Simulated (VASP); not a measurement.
# BiB (F-43m) in VASP: notebook

The runs below take BiB through single point, with LDA, PBE+D4.

Program: VASP 6.6.1. These are calculated values, not measurements. Logs are shortened: lines on timing, memory, paths and dates and some standing lists are left out, and cuts for length are marked.

## 1. The cell of the first run

The structure is cubic, space group F-43m (No. 216). Conventional cell: a = 5.411 Å, b = 5.411 Å, c = 5.411 Å, α = 90.00°, β = 90.00°, γ = 90.00°. Around B (site symmetry -43m) lie 4 Bi at 2.34 Å. Around Bi (site symmetry -43m) lie 4 B at 2.34 Å.

The cell was built by a generator and needn't be a form met in nature.

## 2. Single point, LDA (relaxed under DFT LDA, scalar-relativistic, plane waves, PAW)

File INCAR:

```
PREC     = Accurate       # precision mode
ENCUT    = 520            # plane-wave cutoff, eV
EDIFF    = 1E-6           # SCF threshold, eV
ISMEAR   = 0              # smearing method
SIGMA    = 0.01           # smearing width, eV
LREAL    = F              # projectors in reciprocal space
LASPH    = T              # aspherical terms in the spheres
NELM     = 60             # most SCF steps
ALGO     = Normal         # electronic algorithm
ISIF     = 2              # what is computed and relaxed
LWAVE    = F              # write WAVECAR
LCHARG   = F              # write CHGCAR
GGA      = CA             # functional
NBANDS   = 16             # bands
```

File KPOINTS:

```
regular mesh
0
Gamma
  12 12 12
```

File POSCAR:

```
BiB
1.0
    0.0000000000      2.7056967715      2.7056967715
    2.7056967715      0.0000000000      2.7056967715
    2.7056967715      2.7056967715      0.0000000000
B Bi
1 1
Direct
    0.0000000000      0.0000000000      0.0000000000
    0.2500000000      0.2500000000      0.2500000000
```

Potentials or basis: VASP PAW LDA potentials, release 64 (B, Bi_d).

Started as:

```
$ cat potpaw_LDA.64/B/POTCAR potpaw_LDA.64/Bi_d/POTCAR > POTCAR
$ mpirun -np 1 vasp_std > vasp.out
```

OUTCAR:

```text
PREC = Accurate
   ENCUT = 520
   EDIFF = 1E-6
   ISMEAR = 0
   LREAL = F
   LASPH = T
   NELM = 60
   ISIF = 2
   GGA = CA

 ion  position               nearest neighbor table
   1  0.000  0.000  0.000-   2 2.34   2 2.34   2 2.34   2 2.34
   2  0.250  0.250  0.250-   1 2.34   1 2.34   1 2.34   1 2.34

  LATTYP: Found a face centered cubic cell.
 ALAT       =     5.4113935430

  Lattice vectors:

 A1 = (   0.0000000000,   2.7056967715,   2.7056967715)
 A2 = (   2.7056967715,   0.0000000000,   2.7056967715)
 A3 = (   2.7056967715,   2.7056967715,   0.0000000000)

Analysis of symmetry for initial positions (statically):
=====================================================================
 Subroutine PRICEL returns:
 Original cell was already a primitive cell.

 Routine SETGRP: Setting up the symmetry group for a
 face centered cubic supercell.

 Subroutine GETGRP returns: Found 24 space group operations
 (whereof 24 operations were pure point group operations)
 out of a pool of 48 trial point group operations.

The static configuration has the point symmetry T_d .

Analysis of symmetry for dynamics (positions and initial velocities):
=====================================================================
 Subroutine PRICEL returns:
 Original cell was already a primitive cell.

 Routine SETGRP: Setting up the symmetry group for a
 face centered cubic supercell.

 Subroutine GETGRP returns: Found 24 space group operations
 (whereof 24 operations were pure point group operations)
 out of a pool of 48 trial point group operations.

The dynamic configuration has the point symmetry T_d .

 Subroutine INISYM returns: Found 24 space group operations
 (whereof 24 operations are pure point group operations),
 and found     1 'primitive' translations

----------------------------------------------------------------------------------------

                                     Primitive cell

  volume of cell :      39.6157

  direct lattice vectors                    reciprocal lattice vectors
     0.000000000  2.705696771  2.705696771    -0.184795283  0.184795283  0.184795283
     2.705696771  0.000000000  2.705696771     0.184795283 -0.184795283  0.184795283
     2.705696771  2.705696771  0.000000000     0.184795283  0.184795283 -0.184795283

  length of vectors
     3.826433070  3.826433070  3.826433070     0.320074819  0.320074819  0.320074819

  position of ions in fractional coordinates (direct lattice)
     0.000000000  0.000000000  0.000000000
     0.250000000  0.250000000  0.250000000

  ion indices of the primitive-cell ions
   primitive index   ion index
                 1           1
                 2           2

----------------------------------------------------------------------------------------

 KPOINTS: regular mesh

Automatic generation of k-mesh.
 Grid dimensions read from file:
 generate k-points for:   12   12   12

 Generating k-lattice:

  Cartesian coordinates                     Fractional coordinates (reciprocal lattice)
    -0.015399607  0.015399607  0.015399607     0.083333333  0.000000000  0.000000000
     0.015399607 -0.015399607  0.015399607     0.000000000  0.083333333  0.000000000
     0.015399607  0.015399607 -0.015399607     0.000000000  0.000000000  0.083333333

  Length of vectors
     0.026672902  0.026672902  0.026672902

  Shift w.r.t. Gamma in fractional coordinates (k-lattice)
     0.000000000  0.000000000  0.000000000

 Subroutine IBZKPT returns following result:
 ===========================================

 Found     72 irreducible k-points:

 Following reciprocal coordinates:
            Coordinates               Weight
  0.000000  0.000000  0.000000      1.000000
  0.083333  0.000000  0.000000      8.000000
  0.166667  0.000000  0.000000      8.000000
  0.250000  0.000000  0.000000      8.000000
  0.333333  0.000000  0.000000      8.000000
  0.416667  0.000000  0.000000      8.000000
[... 16 lines left out ...]
  0.500000  0.166667  0.000000     24.000000
 -0.416667  0.166667  0.000000     24.000000
 [... further k-points ...]
   k-points           NKPTS =     72   k-points in BZ     NKDIM =     72   number of bands    NBANDS=     16
   number of dos      NEDOS =    301   number of ions     NIONS =      2
   total plane-waves  NPLWV =  21952
   dimension x,y,z NGX =    28 NGY =   28 NGZ =   28
   dimension x,y,z NGXF=    56 NGYF=   56 NGZF=   56
   ions per type =               1   1
   NGX,Y,Z   is equivalent  to a cutoff of  12.17, 12.17, 12.17 a.u.
   NGXF,Y,Z  is equivalent  to a cutoff of  24.33, 24.33, 24.33 a.u.
 SYSTEM =  unknown system
   PREC   = accura    normal or accurate (medium, high low for compatibility)
   ISTART =      0    job   : 0-new  1-cont  2-samecut
   ICHARG =      2    charge: 1-file 2-atom 10-const
   ISPIN  =      1    spin polarized calculation?
   LNONCOLLINEAR =      F non collinear calculations
   LSORBIT =      F    spin-orbit coupling
   LASPH  =      T    aspherical Exc in radial PAW
   ENCUT  =  520.0 eV  38.22 Ry    6.18 a.u.   7.11  7.11  7.11*2*pi/ulx,y,z
   NELM   =     60;   NELMIN=  2; NELMDL= -5     # of ELM steps
   EDIFF  = 0.1E-05   stopping-criterion for ELM
   LREAL  =      F    real-space projection
   EDIFFG = 0.1E-04   stopping-criterion for IOM
   NSW    =      0    number of steps for IOM
   IBRION =     -1    ionic relax: 0-MD 1-quasi-New 2-CG
   NFREE  =      0    steps in history (QN), initial steepest desc. (CG)
   ISIF   =      2    stress and relaxation
   ISYM   =      2    0-nonsym 1-usesym 2-fastsym
   POTIM  = 0.5000    time-step for ionic-motion
   TEBEG  =    0.0;   TEEND  =   0.0 temperature during run
   PSTRESS=    0.0 pullay stress
   NELECT =      18.0000    total number of electrons
   NUPDOWN=      -1.0000    fix difference up-down
   EMIN   =  10.00;   EMAX   =-10.00  energy-range for DOS
   EFERMI =   0.00;   METHOD = LEGACY
   ISMEAR =     0;   SIGMA  =   0.01  broadening in eV -4-tet -1-fermi 0-gaus
   EFERMI_NEDOS =   21; number of points for ismear=-14 and -15
   IALGO  =     38    algorithm
   IMIX   =      4    mixing-type and parameters
     AMIX     =   0.40;   BMIX     =  1.00
     AMIX_MAG =   1.60;   BMIX_MAG =  1.00
  volume/ion in A,a.u.               =      19.81       133.67
  Fermi-wavevector in a.u.,A,eV,Ry     =   1.258568  2.378348 21.551525  1.583992
  Thomas-Fermi vector in A             =   2.392171
   LORBIT       =      0    0 simple, 1 ext, 2 COOP (PROOUT), +10 PAW based schemes
   GGA     = CA    functional components
   LHFCALC =     F    Hartree Fock is set to
   AEXX    =    0.0000 exact exchange contribution
   IVDW    =     0    specifies the selected vdW correction
   LEPSILON=     F    determine dielectric tensor
   LRPA    =     F    only Hartree local field effects (RPA)
 non-spin polarized calculation
 Gauss-broadening in eV      SIGMA  =   0.01
  energy-cutoff  :      520.00
  volume of cell :       39.62
 maximum number of plane-waves:      1090
   NGX = 15   NGY = 15   NGZ = 15

 number of electron      18.0000003 magnetization

 Free energy of the ion-electron system (eV)
  ---------------------------------------------------
  ext. energy  EPLUGINS =         0.00000000
  ---------------------------------------------------
  free energy    TOTEN  =       -10.43381928 eV

  energy without entropy =      -10.43381928  energy(sigma->0) =      -10.43381928

 E-fermi :   7.5692     XC(G=0): -10.5032

 val. band max:        7.4906046485   @ k =   0.0000   0.0000   0.0000
 cond. band min:       8.0916736697   @ k =   0.5000   0.0000   0.0000
 fundamental gap:      0.6010690212
 Fermi energy:         7.5692392895

 k-point     1 :       0.0000    0.0000    0.0000
  band No.  band energies     occupation
      1     -15.6898      2.00000
      2     -15.6898      2.00000
      3     -15.6898      2.00000
      4     -15.5871      2.00000
      5     -15.5871      2.00000
      6      -6.9917      2.00000
[... 8 lines left out ...]
     15      18.0068      0.00000
     16      18.0068      0.00000

 k-point     2 :       0.0833    0.0000    0.0000
  band No.  band energies     occupation
      1     -15.6891      2.00000
      2     -15.6864      2.00000
      3     -15.6864      2.00000
      4     -15.5870      2.00000
      5     -15.5870      2.00000
      6      -6.8983      2.00000
[... 8 lines left out ...]
     15      17.4880      0.00000
     16      17.4880      0.00000

 k-point     3 :       0.1667    0.0000    0.0000
  band No.  band energies     occupation
      1     -15.6877      2.00000
      2     -15.6780      2.00000
      3     -15.6780      2.00000
      4     -15.5861      2.00000
      5     -15.5861      2.00000
      6      -6.6224      2.00000
[... 8 lines left out ...]
     15      16.9551      0.00000
     16      16.9551      0.00000

 k-point     4 :       0.2500    0.0000    0.0000
  band No.  band energies     occupation
      1     -15.6860      2.00000
      2     -15.6689      2.00000
      3     -15.6689      2.00000
      4     -15.5824      2.00000
      5     -15.5824      2.00000
      6      -6.1805      2.00000
[... 8 lines left out ...]
     15      16.9023      0.00000
     16      16.9023      0.00000
[... 324 lines left out ...]
 k-point    22 :       0.4167    0.1667    0.0000
  band No.  band energies     occupation
      1     -15.6946      2.00000
      2     -15.6473      2.00000
      3     -15.6411      2.00000
      4     -15.5921      2.00000
      5     -15.5634      2.00000
      6      -5.1279      2.00000
[... 8 lines left out ...]
     15      17.8414      0.00000
     16      19.2982      0.00000

 k-point    23 :       0.5000    0.1667    0.0000
  band No.  band energies     occupation
      1     -15.6874      2.00000
      2     -15.6499      2.00000
      3     -15.6404      2.00000
      4     -15.5835      2.00000
      5     -15.5636      2.00000
      6      -4.6558      2.00000
[... 8 lines left out ...]
     15      18.0684      0.00000
     16      19.2098      0.00000

 k-point    24 :      -0.4167    0.1667    0.0000
  band No.  band energies     occupation
      1     -15.6815      2.00000
      2     -15.6537      2.00000
      3     -15.6417      2.00000
      4     -15.5761      2.00000
      5     -15.5700      2.00000
      6      -4.5765      2.00000
[... 8 lines left out ...]
     15      18.1193      0.00000
     16      18.1621      0.00000

 [... further k-points ...]
[... 5 lines left out ...]
  --------------------------------------------------------------------------------------
  -------------------------------------------------------------------------------------
  Total        0.0159569      0.0159569      0.0159569      0.0000000      0.0000000      0.0000000
  in kB        0.6453437      0.6453437      0.6453437      0.0000000      0.0000000      0.0000000
  external PRESSURE =       0.6453437 kB  Pullay stress =       0.0000000 kB

 VOLUME and BASIS-vectors are now :
 -----------------------------------------------------------------------------
  energy-cutoff  :      520.00
  volume of cell :       39.62
      direct lattice vectors                 reciprocal lattice vectors
     0.000000000  2.705696771  2.705696771    -0.184795283  0.184795283  0.184795283
     2.705696771  0.000000000  2.705696771     0.184795283 -0.184795283  0.184795283
     2.705696771  2.705696771  0.000000000     0.184795283  0.184795283 -0.184795283

 POSITION                                       TOTAL-FORCE (eV/Angst)
 -----------------------------------------------------------------------------------
      0.00000      0.00000      0.00000        -0.000000      0.000000      0.000000
      1.35285      1.35285      1.35285         0.000000     -0.000000     -0.000000
 -----------------------------------------------------------------------------------
    total drift:                                0.000000      0.000000      0.000000

  FREE ENERGIE OF THE ION-ELECTRON SYSTEM (eV)
  ---------------------------------------------------
  free  energy   TOTEN  =       -10.4338192839 eV

  energy  without entropy=      -10.4338192839  energy(sigma->0) =      -10.43381928
```

It took 15 s on 1 thread of Intel Xeon 6975P-C (Granite Rapids), shared host; peak memory 0.16 GiB.

Results:

| Quantity | Value |
| --- | --- |
| Free energy | -10.4338 eV |
| Pressure | 0.1 GPa |
| Band gap on the k mesh | 0.60 eV, indirect (least direct gap 0.69 eV) |

Caveat: spin-orbit coupling is left out, which as a rule narrows the gap of such compounds by several tenths of an eV.

## 3. Single point, PBE+D4 (relaxed under DFT PBE+D4, scalar-relativistic, plane waves, PAW)

File INCAR:

```
  PREC = Accurate
  ENCUT = 520
  EDIFF = 1E-6
  ISMEAR = 0
  SIGMA = 0.01
  LREAL = F
  LASPH = T
  NELM = 80
  ALGO = Normal
  ISIF = 2
  LWAVE = F
  LCHARG = T
  GGA = PE
  IVDW = 13
  LELF = T
  LVHAR = T
  NBANDS = 16
```

File KPOINTS:

```
Automatic mesh
0
Gamma
  12 12 12
```

File POSCAR:

```
BiB
1.0
    0.0000000000      2.7277408193      2.7277408193
    2.7277408193      0.0000000000      2.7277408193
    2.7277408193      2.7277408193      0.0000000000
B Bi
1 1
Direct
    0.0000000000      0.0000000000      0.0000000000
    0.2500000000      0.2500000000      0.2500000000
```

Potentials or basis: VASP PAW PBE potentials, release 64 (B, Bi_d).

Started as:

```
$ cat potpaw_PBE.64/B/POTCAR potpaw_PBE.64/Bi_d/POTCAR > POTCAR
$ mpirun -np 1 vasp_std > vasp.out
```

It took 21 s on 1 thread of Intel Xeon 6975P-C (Granite Rapids), shared host; peak memory 0.19 GiB.

Results (log left out):

- Free energy: -9.7680 eV
- Pressure: -0.1 GPa
- Band gap on the k mesh: 0.42 eV, direct
- Dispersion energy per atom: -0.391 eV

Levels at points of the mesh, in eV from the valence-band top:
| k point | band 5 | band 6 | band 7 | band 8 | band 9 | band 10 | band 11 | band 12 | band 13 | band 14 |
| --- | --- | --- | --- | --- | --- | --- | --- | --- | --- | --- |
| (0.00, 0.00, 0.00) | -23.08 | -14.28 | 0.00 | 0.00 | 0.00 | 0.42 | 2.84 | 2.84 | 2.84 | 6.29 |
| (0.50, 0.00, 0.00) | -23.06 | -12.16 | -7.80 | -1.64 | -1.64 | 0.48 | 4.21 | 4.21 | 6.02 | 8.49 |
| (0.50, 0.50, 0.00) | -23.04 | -11.20 | -7.91 | -3.53 | -3.53 | 0.87 | 0.96 | 8.43 | 8.79 | 8.79 |

Caveat: spin-orbit coupling is left out, which as a rule narrows the gap of such compounds by several tenths of an eV.
